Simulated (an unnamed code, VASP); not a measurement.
# SiC in two plane-wave programs, part 2 of 2

Wanted: the spread between two codes on one cell, functional and k mesh. The cell is generated by rule, not measured, and may not be a known phase. The cell is taken from a series of runs on this material, whose earlier steps may have relaxed, scaled, displaced or heated it; both programs get it as it stands.

VASP 6.6.1 and the unnamed code.

So far: Starting point; VASP: zone-centre phonons, PBEsol.

The structure was built from a prototype and need not be the compound's stable phase.

## 3. The unnamed code: zone-centre phonons, PBEsol

Level of this step: the unnamed code beside VASP: Kohn-Sham DFT, plane waves, PBEsol (unnamed code).

Unnamed-code runs on norm-conserving files, of PseudoDojo where its log says so.

The same cell, functional, mesh and smearing now go to the unnamed code, which takes its cutoff from its data sets.

The input, input.yaml:

```yaml
crystal:
  lattice:
    - [3.4767758454, 0.0, 0.0]
    - [0.0, 3.4767758454, 0.0]
    - [0.0, 0.0, 3.8376016094]
  atoms:
    - { symbol: Si, position: [0.5, 0.5, 0.0] }
    - { symbol: Si, position: [0.0, 0.0, 0.0] }
    - { symbol: C, position: [0.0, 0.5, 0.8147212869] }
    - { symbol: C, position: [0.5, 0.0, 0.1852787131] }
kpoints:
  mp_grid: { grid: [12, 12, 12] }
hamiltonian:
  xc: pbesol
  pseudopotentials: { kind: nc }
scf:
  occupations: { method: methfessel_paxton, width: 0.2 }
output:
  eigenvalues: true
phonons:
  method: dfpt
```

Run with:

```sh
> dft run input.yaml --threads 4 --pin off --max-ram 10240MiB --backend cpu --events-out ev --progress --plain --runs-dir out
```

Numbers of over 12 decimals in the logs are rounded to 6 here.

The log of the run:

```text
zone centre: on kpoints.mp_grid the ground state, and the responses unless they are solved on pairs of k-points, stand on 343 of the mesh's 1728 k-points, reduced under 4 symmetry operations, with k and −k counted as one. Each operation leaves every solved displacement unchanged or reverses it
Engine: dft, aarch64-unknown-linux-gnu
Pseudopotentials: kind: nc
Pseudopotential: Si, nc, valence charge 4, recommended cutoff 489.804952 eV (normal), Si.nc.paw (PseudoDojo's, or run here from an input of PseudoDojo's: the run reads no file of this project's for it)
Pseudopotential: C, nc, valence charge 4, recommended cutoff 1115.666836 eV (normal), C.nc.paw (PseudoDojo's, or run here from an input of PseudoDojo's: the run reads no file of this project's for it)
Functional definition: PBEsol
  exchange = pbesol_x
  correlation = pbesol_c
Crystal: 4 atoms, lattice volume = 46.389 Å³
Basis set: ecut = 1115.666836 eV, 3929 PW (Γ), exchange–correlation on 80×80×90 points (8 copies of the dense FFT grid, shifted against one another)
Bands: 12, of which v1, the nominal top of the filled ones, is band 8 counted from 1 (7 counted from 0)
Symmetry: 16 space group operations
k-points: 343 of 1728 (irreducible under 4 space group operations, time reversal used)
Non-local potential: Si, projectors of the file, l = 0: 2, l = 1: 2, l = 2: 2
Non-local potential: C, projectors of the file, l = 0: 2, l = 1: 2
Initial density: superposition of atomic densities (chi_scale 0.1, normalization cell, long waves kept (reshape's long-wave potential 0.00 eV rms))
Initial wavefunctions: pseudopotential atomic-orbital guess
Functional: x = pbesol(κ = 0.804, μ = 0.123457), c = pbesol(β = 0.046)
SCF iter   1: F=—  HF=-557.445747 eV  |F-HF|=—  |Δ(HF+E_count)|=         —  Δρ=1.30e-1  dr2=1.01e1  ethr=3.10e-3  ⟨swp⟩=5.7  Hψ=28568  notcnv=0
preconditioner: auto → none  [insulator: Δε(μ)=0.956 eV  Ē_g=12.200 eV  σ=0.200 eV  W_gap=1.01  n_scr=6 (ndim 8)  ℏωp=21.8 eV  f_vac=0.000  D(μ)=-0.00/eV (n_scr^D=0)  ε∞_Penn≈4.2]
SCF iter   2: F=—  HF=-554.390571 eV  |F-HF|=—  |Δ(HF+E_count)|=    3.06e0  S|Δr|=    0.00e0  Δρ=4.93e-2  dr2=9.33e-1  ethr=3.10e-3  ⟨swp⟩=5.0  Hψ=15118  notcnv=0  defer=4
SCF iter   3: F=—  HF=-554.131734 eV  |F-HF|=—  |Δ(HF+E_count)|=   2.59e-1  S|Δr|=    0.00e0  Δρ=1.49e-2  dr2=6.17e-2  ethr=3.10e-3  ⟨swp⟩=3.2  Hψ=9429  notcnv=0  defer=2
SCF iter   4: F=—  HF=-554.119741 eV  |F-HF|=—  |Δ(HF+E_count)|=   1.20e-2  S|Δr|=    0.00e0  Δρ=5.01e-3  dr2=5.67e-3  ethr=3.86e-4  ⟨swp⟩=1.0  Hψ=5440  notcnv=0
SCF iter   5: F=—  HF=-554.119009 eV  |F-HF|=—  |Δ(HF+E_count)|=   7.32e-4  S|Δr|=    0.00e0  Δρ=4.06e-4  dr2=2.82e-5  ethr=3.54e-5  ⟨swp⟩=2.0  Hψ=6655  notcnv=0
SCF iter   6: F=—  HF=-554.119019 eV  |F-HF|=—  |Δ(HF+E_count)|=   9.61e-6  S|Δr|=    0.00e0  Δρ=1.10e-4  dr2=4.13e-6  ethr=1.76e-7  ⟨swp⟩=2.5  Hψ=6745  notcnv=0
SCF iter   7: F=—  HF=-554.119017 eV  |F-HF|=—  |Δ(HF+E_count)|=   1.22e-6  S|Δr|=    0.00e0  Δρ=1.98e-5  dr2=1.20e-7  ethr=2.58e-8  ⟨swp⟩=1.8  Hψ=5626  notcnv=0
SCF iter   8: F=—  HF=-554.119005 eV  |F-HF|=—  |Δ(HF+E_count)|=   1.21e-5  S|Δr|=    0.00e0  Δρ=6.40e-7  dr2=8.22e-11  ethr=7.52e-10  ⟨swp⟩=2.2  Hψ=6825  notcnv=0
SCF iter   9: F=-554.119005 eV  HF=-554.119005 eV  |F-HF|=2.39e-12  |Δ(HF+E_count)|=  2.68e-11  S|Δr|=    0.00e0  Δρ=9.45e-8  dr2=4.22e-12  ethr=1.00e-12  ⟨swp⟩=7.4  Hψ=21745  notcnv=0
the search or the solves at the SCF's close seem to have found levels that the self-consistency loop had missed (the run counts 1). By its estimate they hold under 1e-12 electrons; where the run keeps them, the occupations were computed again with them
SCF 1 converged in 9 iterations: F = -554.119005 eV  dr2 = 4.22e-12
DFPT response loops at Γ: preconditioner auto → Kerker (q_TF=auto, 2.285 Å⁻¹) (partly filled bands, converged f_vac=0.000); β = 1.00, the filter's whole step (`scf.mixing.beta` (0.50) is not read by the response loops under this deck's `scf.mixing.preconditioner`; to damp them name `kerker` or `kerker_dos`, under which they read `scf.mixing.beta`, and type it under 1.00, their step now; both keys bind the ground state too); Broyden in place of MSR1
SCF converged after 9 iterations
Stability not checked: this state was not tested for a lower state beside it, because cold or Methfessel-Paxton smearing, or corrected tetrahedra, fill the levels in a way that the test cannot read (fill_not_monotonic; see scf.lower_state_search)
Free energy (F): -554.119005 eV
Harris-Foulkes:  -554.119005 eV  (|F-HF|=2.39e-12)
Internal energy: -554.119346 eV  (E = F + TS)
E sigma→0 (E₀):  -554.119090 eV
Entropy (-TS):   0.000340 eV (0.085 meV/atom)
Fermi energy:    7.887275 eV
--- Per-component energies (eV) ---
  E_band       = 25.753592
  E_kinetic    = 321.278790
  E_local      = -293.433028  (includes V_loc(G=0)·N_el)
  E_nonlocal   = 15.029458
  E_hartree    = 101.968960
  E_xc         = -203.757068
  E_vxc        = -221.059528  (∫ρ·V_xc dr)
  E_ewald      = -495.206459
  E_smearing   = 0.000340  (= −TS)
  E_closure    = -0.000000  (closes the sum)
  Σ components = -554.119005   (vs F -554.119005, Δ=0.00e0)
--- Band table (eV; the first three rows and the last of 343) ---
  k-point 0: bands = [... 4 lower, 5.3299, 5.5078, 6.7918, 6.7918, 7.1831, 12.8118, 12.9828, 14.0753]
  k-point 1: bands = [... 4 lower, 4.6974, 6.2026, 6.7654, 6.7654, 7.2231, 12.4508, 13.4629, 13.9103]
  k-point 2: bands = [... 4 lower, 4.1226, 6.6921, 6.6921, 6.9089, 7.3381, 12.2667, 13.4832, 14.0355]
  k-point 342: bands = [... 4 lower, 4.1289, 4.1289, 5.1423, 5.1423, 14.3328, 14.3328, 16.0152, 16.0152]
--- Phonons (Γ-DFPT): 4 representative perturbations + reference, on 343 of 1728 k-points (Σ response iterations 12) ---
  k mesh reduced under 4 symmetry operations, with k and −k counted as one. Each operation leaves every solved displacement unchanged or reverses it
  ASR residual: 3.533e-5 → 0.000e0 eV/Å²; symmetrization residual: 1.450e-6 eV/Å²
  ASR residual per site (eV/Å²): 1.33e-5 1.33e-5 3.53e-5 3.53e-5
  Γ frequencies (cm⁻¹): 0.00 0.00 0.00 4.82 450.81 450.81 542.28 601.53 690.35 690.35 830.51 830.51
  non-analytic LO–TO correction: not included (Born effective charges unavailable; polar crystals: no LO–TO splitting at Γ)
```

The job ended after 63 s (4 threads of Arm Neoverse V1, shared host; peak memory 2.6 GiB).

In the SCF lines HF is the Harris–Foulkes energy and dr2 the Hartree energy of the density residual, in eV; the loop may stop once dr2 is under the threshold and the program's other checks hold. Hψ counts applications of the Hamiltonian.

## 4. Differences

Known differences besides the potentials themselves: the cutoff is 1115.67 eV in the unnamed code and 600 eV in VASP. Total energies have different zeros and are not compared.

Compared:

```csv
quantity,unnamed code,VASP,difference
"optical mode 1 (imaginary, printed as negative) (cm⁻¹)",4.8,-17.0,+21.8
optical mode 2 to 3 (cm⁻¹),450.8,449.5,+0.29 %
optical mode 4 (cm⁻¹),542.3,541.2,+0.21 %
optical mode 5 (cm⁻¹),601.5,600.7,+0.14 %
optical mode 6 to 7 (cm⁻¹),690.4,687.6,+0.40 %
optical mode 8 to 9 (cm⁻¹),830.5,828.7,+0.22 %
```

Modes are paired by rising frequency, not by their patterns, so a pair may set unlike modes beside each other; they are those without the splitting of longitudinal modes.

## 5. Results

| Quantity | Value |
| --- | --- |
| r.m.s. difference of the optical zone-centre modes, each program's sorted by frequency (zone-centre phonons, PBEsol) | 7.5 cm⁻¹ |

In words: The r.m.s. difference of the optical zone-centre modes, each program's sorted by frequency is 7.5 cm⁻¹ (zone-centre phonons, PBEsol). What causes the difference of the zone-centre phonons, PBEsol pair stays open here. How closely two codes agree says nothing of how well the functional describes the real material.

[Lines on the potential files, build, host, timing and source positions are cut from VASP's logs without a mark.]

[Logs are printed without paths, hosts, clocks, repeated set-up lines and the standing remarks that a program may print on its own settings, such as how far it seeks lower states.]

[Hosts, paths, dates, database ids (printed as entryN), source tags and the programs' standing remarks are cut or masked in the printed files.]

[VASP runs that did not converge can be left out without a line of their own.]
